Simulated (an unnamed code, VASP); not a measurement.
## GaP2N (blue phosphorene under honeycomb GaN, AB): VASP beside the unnamed code

One calculation is typed for both programs; each brings its own data sets. How far apart do they land? Of the first pair: The structure shown is the start of the unnamed-code relaxation below; VASP solves that cell, so the two are compared at the walk's first step.

Calculated with the unnamed code; plane waves, with VASP 6.6.1 beside it; RPBE with D3(BJ).

## Step 1: The starting structure

The cell holds 4 atoms: 2 P, 1 N and 1 Ga. Cell: a = 3.245 Å, b = 3.245 Å, c = 32.680 Å, α = 90.0°, β = 90.0°, γ = 120.0°. Vacuum lies along c. The height across the vacuum is the one that the program set for its solve, not the one typed.

Coordinates:

```cif
data_structure
_symmetry_space_group_name_H-M 'P 1'
_symmetry_Int_Tables_number 1
_cell_length_a 3.2450
_cell_length_b 3.2450
_cell_length_c 32.6800
_cell_angle_alpha 90.000
_cell_angle_beta 90.000
_cell_angle_gamma 120.000
_cell_volume 298.02
loop_
_atom_site_label
_atom_site_type_symbol
_atom_site_fract_x
_atom_site_fract_y
_atom_site_fract_z
_atom_site_occupancy
P1 P 0.66667 0.33333 0.27540 1
P2 P 0.33333 0.66667 0.31334 1
N3 N 0.00000 0.00000 0.41126 1
Ga4 Ga 0.66667 0.33333 0.41126 1
```

## Step 2: unnamed code: relaxation, RPBE with D3(BJ)

The unnamed code runs on its default PAW (the set named soft_2) files.

The two programs are compared at the cell with which this relaxation starts, whose forces are those of its first step.

The input, input.yaml:

```yaml
crystal:
  lattice:
    - [3.245, 0.0, 0.0]
    - [-1.6225, 2.8102524353, 0.0]
    - [0.0, 0.0, 22.44]
  atoms:
    - { symbol: P, position: [0.6666666667, 0.3333333333, 0.4010695187] }
    - { symbol: P, position: [0.3333333333, 0.6666666667, 0.4563279857] }
    - { symbol: "N", position: [0.0, 0.0, 0.5989304813] }
    - { symbol: Ga, position: [0.6666666667, 0.3333333333, 0.5989304813] }
  periodic: [true, true, false]
kpoints:
  mp_grid: { grid: [12, 12, 1] }
hamiltonian:
  xc: rpbe
  dispersion: d3bj
scf:
  occupations: { method: fermi_dirac, width: 0.05 }
  convergence: { dr2_threshold: 1.0e-09 }
relax:
  f_tol: 0.004
  max_steps: 90
  cell: {}
output:
  write_potential: true
  write_density: true
  volumetric_format: npy
```

Run with:

```sh
> dft run input.yaml --threads 2 --pin off --max-ram 3072MiB --backend cpu --events-out ev --progress --plain --runs-dir out
```

Numbers of over 12 decimals in the logs are rounded to 6 here.

The program printed:

```text
Warning: crystal.periodic: the lattice vector that does not repeat stood 0.000° off the slab's normal, 22.440 Å along it as the deck builds it. The run solves the slab on a vector along the normal, 32.680 Å long, with every atom where it was (on the deck's vector they left 18.00 Å outside them, and the widest stretch free of ions among them is 3.20 Å). A fractional position that the run reports is one of the run's ce [...]
Warning: relax.cell: scf.convergence.dr2_threshold = 1e-9 eV is looser than the 1.9183400985e-10 eV advised for a relaxation that steers and ends on the stress (1e-10 eV for each atom of the cell: 4, times the square of relax.cell.stress_2d_tol = 0.05 N/m over 14.4 Å (the atoms' height at the walk's start and 5 Å past either face), 3.463e-2 GPa, over a crystal's default 0.05). What an SCF threshold leaves in a stress goes as its square root, and in the free energy as the threshold itself, and one threshold admits the most on a small cell: [figures from the program's tests cut] Set scf.convergence.dr2_threshold to 1.9183400985e-10 eV or tighter. [rest of the remark cut]
crystal.periodic: the lattice vector that does not repeat stood 0.000° off the slab's normal, 22.440 Å along it as the deck builds it. The run solves the slab on a vector along the normal, 32.680 Å long, with every atom where it was (on the deck's vector they left 18.00 Å outside them, and the widest stretch free of ions among them is 3.20 Å). A fractional position that the run reports is one of the run's cell, which [...]
Engine: dft, aarch64-unknown-linux-gnu
Pseudopotentials: kind: paw
Pseudopotential: P, paw, valence charge 5, recommended cutoff 420 eV (normal), P.paw
Pseudopotential: N, paw, valence charge 5, recommended cutoff 420 eV (normal), N.paw
Pseudopotential: Ga, paw, valence charge 13, recommended cutoff 420 eV (normal), Ga.paw
Functional definition: RPBE
  parameter kappa = 0.804
  parameter beta = 0.066725
  exchange = rpbe_x(kappa = kappa, mu = beta*pi^2/3)
  correlation = pbe_c(beta = beta)
Crystal: 4 atoms, lattice volume = 298.018 Å³
Basis set: ecut = 420 eV, 5929 PW (Γ), exchange–correlation on 48×48×450 points (8 copies of the dense FFT grid, shifted against one another)
[...]
SCF iter   1: F=—  HF=-5696.099090 eV  |F-HF|=—  |Δ(HF+E_count)|=         —  Δρ=2.89e-5  dr2=2.49e-6  ethr=9.20e-9  ⟨swp⟩=4.3  Hψ=2901  notcnv=0
preconditioner: auto → Resta (q_TF=auto, 1.854 Å⁻¹)  ε∞=1.9  [insulator: Δε(μ)=1.402 eV  Ē_g=12.514 eV  σ=0.050 eV  W_gap=1.00  n_scr=18 (ndim 8)  ℏωp=11.6 eV  f_vac=0.759  D(μ)=0.00/eV (n_scr^D=0)  ε∞_Penn≈1.9  vacuum switching on, ρ_ref=1.1e-2 e/Å³]
SCF iter   2: F=—  HF=-5696.099081 eV  |F-HF|=—  |Δ(HF+E_count)|=   8.64e-6  Δρ=1.35e-5  dr2=4.22e-7  ethr=8.90e-9  ⟨swp⟩=2.0  Hψ=457  notcnv=0
SCF iter   3: F=—  HF=-5696.099081 eV  |F-HF|=—  |Δ(HF+E_count)|=   2.07e-9  Δρ=5.95e-6  dr2=6.29e-7  ethr=1.51e-9  ⟨swp⟩=3.1  Hψ=692  notcnv=0
SCF iter   4: F=—  HF=-5696.099081 eV  |F-HF|=—  |Δ(HF+E_count)|=   6.33e-8  Δρ=3.26e-6  dr2=1.50e-7  ethr=1.51e-9  ⟨swp⟩=2.1  Hψ=421  notcnv=0
SCF iter   5: F=—  HF=-5696.099081 eV  |F-HF|=—  |Δ(HF+E_count)|=   1.04e-8  Δρ=1.54e-6  dr2=5.10e-9  ethr=5.36e-10  ⟨swp⟩=1.9  Hψ=433  notcnv=0
SCF iter   6: F=—  HF=-5696.099081 eV  |F-HF|=—  |Δ(HF+E_count)|=   2.01e-9  Δρ=6.16e-7  dr2=1.04e-9  ethr=1.82e-11  ⟨swp⟩=2.9  Hψ=713  notcnv=0
SCF iter   7: F=-5696.099081 eV  HF=-5696.099081 eV  |F-HF|=2.06e-10  |Δ(HF+E_count)|=  1.46e-10  Δρ=2.32e-7  dr2=1.55e-10  ethr=3.57e-12  ⟨swp⟩=11.1  Hψ=2787  notcnv=0
SCF 9 converged in 7 iterations: F = -5696.099081 eV  dr2 = 1.55e-10
relax step   9: F+E_penalty+E_count = -5696.09908083 eV  Δ(F+E_penalty+E_count) = -1.589e-5 eV  max|allowed force component| = 3.319e-4 eV/Å  Δτ_max = 0.0007 Å  P = +0.001 N/m  Ω = 284.490 Å³  energy of the carried Pulay correction = +2.872e-3 eV  fix = [c, alpha, beta]  reactions: c +0.000 N/m  (7 SCF iters, accepted)
Initial wavefunctions: pseudopotential atomic-orbital guess (no wavefunctions were taken with the density)
iter 1 solved again at ethr=6.55e-7 eV; its pass at ethr=3.10e-3 eV (dr2=1.83e-4 eV) is discarded
SCF iter   1: F=—  HF=-5696.096883 eV  |F-HF|=—  |Δ(HF+E_count)|=         —  Δρ=5.67e-5  dr2=1.49e-6  ethr=6.55e-7  ⟨swp⟩=5.1  Hψ=4736  notcnv=0
preconditioner: auto → Resta (q_TF=auto, 1.854 Å⁻¹)  ε∞=1.9  [insulator: Δε(μ)=1.404 eV  Ē_g=12.515 eV  σ=0.050 eV  W_gap=1.00  n_scr=18 (ndim 8)  ℏωp=11.6 eV  f_vac=0.759  D(μ)=0.00/eV (n_scr^D=0)  ε∞_Penn≈1.9  vacuum switching on, ρ_ref=1.1e-2 e/Å³]
SCF iter   2: F=—  HF=-5696.096823 eV  |F-HF|=—  |Δ(HF+E_count)|=   6.06e-5  Δρ=3.20e-5  dr2=1.23e-6  ethr=5.30e-9  ⟨swp⟩=3.1  Hψ=849  notcnv=0
SCF iter   3: F=—  HF=-5696.096824 eV  |F-HF|=—  |Δ(HF+E_count)|=   1.51e-6  Δρ=1.94e-5  dr2=3.87e-6  ethr=4.40e-9  ⟨swp⟩=2.8  Hψ=681  notcnv=0  recentre
SCF iter   4: F=—  HF=-5696.096824 eV  |F-HF|=—  |Δ(HF+E_count)|=   5.90e-8  Δρ=5.63e-6  dr2=6.82e-7  ethr=4.40e-9  ⟨swp⟩=2.6  Hψ=468  notcnv=0
SCF iter   5: F=—  HF=-5696.096824 eV  |F-HF|=—  |Δ(HF+E_count)|=   3.77e-8  Δρ=1.29e-6  dr2=3.45e-9  ethr=2.44e-9  ⟨swp⟩=2.3  Hψ=484  notcnv=0
SCF iter   6: F=-5696.096824 eV  HF=-5696.096824 eV  |F-HF|=5.21e-10  |Δ(HF+E_count)|=   2.89e-9  Δρ=9.18e-7  dr2=7.80e-10  ethr=3.57e-12  ⟨swp⟩=16.0  Hψ=3562  notcnv=0
SCF 10 converged in 6 iterations: F = -5696.096824 eV  dr2 = 7.80e-10
relax step  10: F+E_penalty+E_count = -5696.09682432 eV  Δ(F+E_penalty+E_count) = +2.257e-3 eV  max|allowed force component| = 3.947e-4 eV/Å  Δτ_max = 0.0000 Å  P = -0.043 N/m  Ω = 284.490 Å³  fix = [c, alpha, beta]  reactions: c -0.000 N/m  stress off target by 4.26e-2 N/m on what of the cell is left free  SCF on the basis re-selected at this cell (its energy is not comparable with the rows above)  (6 SCF iters)
basis re-selected at this cell: Δ(F+E_penalty+E_count) = +2.257e-3 eV, ΔP = -0.043 N/m vs the last step (what re-selecting the basis moved, of the pressure what is left beyond the Pulay correction that the steps carried, after the strain that the cell walked since its last selection, with what the two solves' SCF thresholds leave and, on support functions, any second-order correction that the steps lacked; it is no m [...]
WARN: The output density's exchange-correlation potential varies sharply where the density is thin. Do not read a vacuum level from v_tot or v_xc, or from such a field of the output density. On a cell that repeats whose density bears no net charge and no dipole along the vacuum's axis use v_es (v_loc + v_h of the components); under efield.dipole_correction with no amplitude use v_es + v_field, which holds any externa [...]
SCF converged after 6 iterations
Free energy (F): -5696.096824 eV
Harris-Foulkes:  -5696.096824 eV  (|F-HF|=5.21e-10)
Internal energy: -5696.096824 eV  (E = F + TS)
E sigma→0 (E₀):  -5696.096824 eV
Entropy (-TS):   -0.000000 eV (-0.000 meV/atom)
Fermi energy:    -4.629516 eV
--- Per-component energies (eV) ---
  E_band       = -393.165272
  E_kinetic    = 390.117673
  E_local      = -54493.221828  (includes V_loc(G=0)·N_el)
  E_nonlocal   = 539.732883
  E_hartree    = 26936.683145
  E_xc         = -253.075268
  E_vxc        = -256.476288  (∫ρ·V_xc dr)
  E_paw        = -3270.155066  (= ΣΔE_a)
  E_vpaw       = -446.684409  (= ΣTr[D̂ρ^β])
  E_aug_tail   = -0.000056  (compensation charges beyond the density's cutoff)
  E_ewald      = 24458.538379
  E_disp       = -4.513225  (pairwise vdW)
  E_core_change = -0.203461  (= ΣΔE_core)
  E_smearing   = -0.000000  (= −TS)
  E_closure    = -0.000000  (closes the sum)
  Σ components = -5696.096824   (vs F -5696.096824, Δ=0.00e0)
--- Forces (eV/Å), atoms counted from 1 ---
  atom   1  P      0.00000000     0.00000000     0.00012674
  atom   2  P      0.00000000    -0.00000000    -0.00039293
  atom   3  N      0.00000000     0.00000000    -0.00002813
  atom   4  Ga     0.00000000    -0.00000000     0.00030150
  max |Σ_I F_I| component: 7.18e-6 eV/Å
--- 2D stress c σ (N/m, compression-positive) ---
       -0.042634       0.000000       0.000000
       -0.000000      -0.042634       0.000000
        0.000000       0.000000      -0.000000
  P = ½ c Tr σ = -0.0426 N/m
--- Band table (eV; the first three rows and the last of 19) ---
  k-point 0: bands = ["-21.3468", "-20.7760", "-19.1241", "-19.1241", "-18.8401", "-18.8401", "-18.2593", "-13.2503", "-8.7397", "-5.9572", "-5.9572", "-5.9251", "-5.9251", "-5.7386", "-2.1310", "-1.8614", "-1.8614", "-1.3569"]
  k-point 1: bands = ["-21.2727", "-20.6724", "-19.1267", "-19.1036", "-18.8499", "-18.8410", "-18.2218", "-13.1488", "-8.6481", "-6.9151", "-6.5934", "-6.2725", "-6.0473", "-5.5243", "-2.1704", "-1.7394", "-1.5050", "-0.5693"]
  k-point 2: bands = ["-21.0814", "-20.3527", "-19.1262", "-19.0475", "-18.8756", "-18.8430", "-18.1029", "-12.8699", "-8.8755", "-8.2402", "-7.7237", "-6.8889", "-6.4249", "-5.4021", "-2.8720", "-1.1022", "-0.8343", "-0.3211"]
  k-point 18: bands = ["-20.4399", "-19.0599", "-18.9584", "-18.9352", "-18.7828", "-16.6671", "-15.9536", "-15.9167", "-11.8552", "-11.4699", "-10.5103", "-8.0305", "-7.7300", "-6.2540", "-3.7307", "-2.3955", "-0.6383", "1.9724"]
  the weakly bound empty levels are not read free of the cell's end (no_gap_told)
--- Relaxed structure (9 steps of the walk, 7 accepted, 1 SCFs on fresh bases) ---
  F+E_penalty+E_count = -5696.09682432 eV   max|allowed force component| = 3.947e-4 eV/Å   (the final SCF, on the basis selected at the relaxed cell)
  cell:  # Å, volume = 284.4897 Å³
    - [3.170494, 0, 0]
    - [-1.585247, 2.745728, 0]
    - [0, 0, 32.680000]
  atoms:
    - { symbol: P, position: [0.666667, 0.333333, 0.286700] }
    - { symbol: P, position: [0.333333, 0.666667, 0.324888] }
    - { symbol: N, position: [2.3129646345818902e-17, 4.625929269810013e-18, 0.402321] }
    - { symbol: Ga, position: [0.666667, 0.333333, 0.397352] }
```

The job ended after 2.3 min (2 threads of Arm Neoverse N1, shared host).

## Step 3: VASP: single point, RPBE with D3(BJ), start cell, pair 1

The same cell, functional, mesh and smearing now go to VASP, with its own data sets.

Lines of VASP's logs that name or quote its potential files are left out.

The input, INCAR:

```
SYSTEM = GaP2N
PREC = Accurate
ENCUT = 520
EDIFF = 1E-06
NELM = 120
ISMEAR = -1
SIGMA = 0.05
LREAL = .FALSE.
ALGO = Normal
GGA = RP
IVDW = 12
NBANDS = 20
LORBIT = 11
LWAVE = .FALSE.
LCHARG = .FALSE.
ISIF = 2
LDIPOL = .TRUE.
IDIPOL = 3
DIPOL = 0.5 0.5 0.353
LVHAR = .TRUE.
LASPH = .TRUE.
GGA_COMPAT = .FALSE.
EFERMI = MIDGAP
NELMDL = -8
```

The input, POSCAR:

```
GaP2N
1.0
    3.2450000000      0.0000000000      0.0000000000
   -1.6225000000      2.8102520000      0.0000000000
    0.0000000000      0.0000000000     32.6800000000
P N Ga
2 1 1
Direct
    0.6666666667      0.3333333333      0.2753977968
    0.3333333333      0.6666666667      0.3133414933
    0.0000000000      0.0000000000      0.4112607099
    0.6666666667      0.3333333333      0.4112607099
```

The input, KPOINTS:

```
Automatic mesh
0
Gamma
12 12 1
0 0 0
```

PAW data sets: P, N and Ga_d (PBE family, release 64).

Run with:

```sh
> mpirun -np 1 vasp_std
```

The program printed:

```text
[banner, memory and clock lines left out]
running    1 mpi-ranks, on    1 nodes
 distrk:  each k-point on    1 cores,    1 groups
 distr:  one band on    1 cores,    1 groups

 POSCAR found type information on POSCAR P N Ga
 POSCAR found :  3 types and       4 ions
|                                                                             |
|               ----> ADVICE to this user running VASP <----                  |
|                                                                             |
|     You enforced a specific xc type in the INCAR file but a different       |
|     [... a line on the potential file left out ...]
|     I HOPE YOU KNOW WHAT YOU ARE DOING!                                     |
|                                                                             |

 LDA part: xc-table for (Slater+PW92), standard interpolation
 POSCAR, INCAR and KPOINTS ok, starting setup
 FFT: planning ... GRIDC
 FFT: planning ... GRID_SOFT
 FFT: planning ... GRID
 WAVECAR not read
 entering main loop
       N       E                     dE             d eps       ncg     rms          rms(c)
DAV:   1     0.200523244158E+03    0.20052E+03   -0.11241E+04   816   0.113E+03
DAV:   2     0.602700891638E+01   -0.19450E+03   -0.18683E+03  1080   0.243E+02
DAV:   3    -0.226672935720E+02   -0.28694E+02   -0.28486E+02   996   0.975E+01
DAV:   4    -0.237596817759E+02   -0.10924E+01   -0.10883E+01  1032   0.230E+01
DAV:   5    -0.237896331914E+02   -0.29951E-01   -0.29939E-01  1092   0.347E+00
DAV:   6    -0.237905125349E+02   -0.87934E-03   -0.87933E-03  1100   0.542E-01
DAV:   7    -0.237905259234E+02   -0.13388E-04   -0.13389E-04  1108   0.697E-02
DAV:   8    -0.237905263257E+02   -0.40232E-06   -0.40196E-06   972   0.111E-02    0.119E+01
DAV:   9    -0.207477840430E+02    0.30427E+01   -0.12440E+01  1248   0.397E+01    0.576E+00
DAV:  10    -0.209007953819E+02   -0.15301E+00   -0.20651E+00   880   0.931E+00    0.364E+00
DAV:  11    -0.209130657462E+02   -0.12270E-01   -0.77482E-01  1184   0.106E+01    0.145E+00
DAV:  12    -0.208461234951E+02    0.66942E-01   -0.39176E-01  1092   0.716E+00    0.425E-01
DAV:  13    -0.208493393672E+02   -0.32159E-02   -0.30063E-02   816   0.115E+00    0.384E-01
DAV:  14    -0.208487844573E+02    0.55491E-03   -0.17724E-03  1188   0.321E-01    0.350E-01
[...]
DAV:  22    -0.208465112200E+02   -0.11167E-03   -0.16418E-05   984   0.318E-02    0.152E-02
DAV:  23    -0.208465543661E+02   -0.43146E-04   -0.32842E-05  1060   0.711E-02    0.107E-02
DAV:  24    -0.208465859964E+02   -0.31630E-04   -0.49441E-06   920   0.126E-02    0.119E-02
DAV:  25    -0.208466037052E+02   -0.17709E-04   -0.42779E-06   860   0.247E-02    0.547E-03
DAV:  26    -0.208466073725E+02   -0.36673E-05   -0.25981E-06  1000   0.142E-02    0.767E-04
DAV:  27    -0.208466114638E+02   -0.40913E-05   -0.34368E-07   708   0.406E-03    0.803E-04
DAV:  28    -0.208466163259E+02   -0.48621E-05   -0.49168E-07   768   0.488E-03    0.259E-03
DAV:  29    -0.208466166429E+02   -0.31699E-06   -0.87695E-08   696   0.332E-03
   1 F= -.24451026E+02 E0= -.24451026E+02  d E =-.952726E-08
```

[end of part 1 of 2]

[Lines on the potential files, build, host, timing and source positions are cut from VASP's logs without a mark.]

[Logs are printed without paths, hosts, clocks, repeated set-up lines and the standing remarks that a program may print on its own settings, such as how far it seeks lower states.]

[Hosts, paths, dates, database ids (printed as entryN), source tags and the programs' standing remarks are cut or masked in the printed files.]

[VASP runs that did not converge can be left out without a line of their own.]
